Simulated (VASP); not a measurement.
Method: LDA (Ceperley-Alder, Perdew-Zunger), VASP's LDA PAW potentials (set 64) (plane waves; VASP).

VASP input:

**POSCAR**
```
Pd
1.0
  2.6929848070   0.0000000000   0.0000000000
 -1.3464924035   2.3321933129   0.0000000000
  0.0000000000   0.0000000000   4.5247047786
Pd
2
Cartesian
  1.3464937500   0.7773969936   3.3935285840
 -0.0000013465   1.5547963193   1.1311761947
```

KPOINTS:
```
kpoints
0
G
14 14 7
```

**INCAR**
```
SYSTEM = Pd
PREC = Accurate
ENCUT = 400
EDIFF = 1E-6
NELM = 100
ALGO = Normal
LREAL = .FALSE.
LASPH = .TRUE.
ISMEAR = 1
SIGMA = 0.1
LMAXMIX = 4
LWAVE = .FALSE.
LCHARG = .FALSE.
IBRION = 2
ISIF = 3
NSW = 60
EDIFFG = -0.01
```

POTCAR, in this order: Pd (LDA.64 set). Program: vasp_std.

**Question.** Estimate the energy per atom (σ→0) and band gap (on the k-mesh).

**Answer.** 
```json
{
  "energy per atom (σ→0)": "-6.454 eV/atom",
  "band gap (on the k-mesh)": "none (metal, semimetal or under 0.01 eV)"
}
```

### OSZICAR
```
...
   2 F= -.12907962E+02 E0= -.12907460E+02  d E =0.121743E-03
       N       E                     dE             d eps       ncg     rms          rms(c)
DAV:   1    -0.129100333535E+02   -0.20719E-02   -0.31166E-02  2706   0.205E+00    0.301E-01
DAV:   2    -0.129081401673E+02    0.18932E-02   -0.53956E-03  2718   0.825E-01    0.778E-02
DAV:   3    -0.129081235923E+02    0.16575E-04   -0.42539E-05  3036   0.599E-02    0.464E-02
DAV:   4    -0.129081233637E+02    0.22864E-06   -0.19784E-05  2862   0.351E-02    0.259E-03
DAV:   5    -0.129081234573E+02   -0.93638E-07   -0.39802E-07  1914   0.666E-03
   3 F= -.12908123E+02 E0= -.12907621E+02  d E =-.401788E-04
```

The structure comes from a computed database's Pd entry (P6_3/mmc); how it stands against other phases isn't given here. This run relaxes it. Symmetry was kept, so distortions that lower it aren't found. The start is the result of an earlier pass.
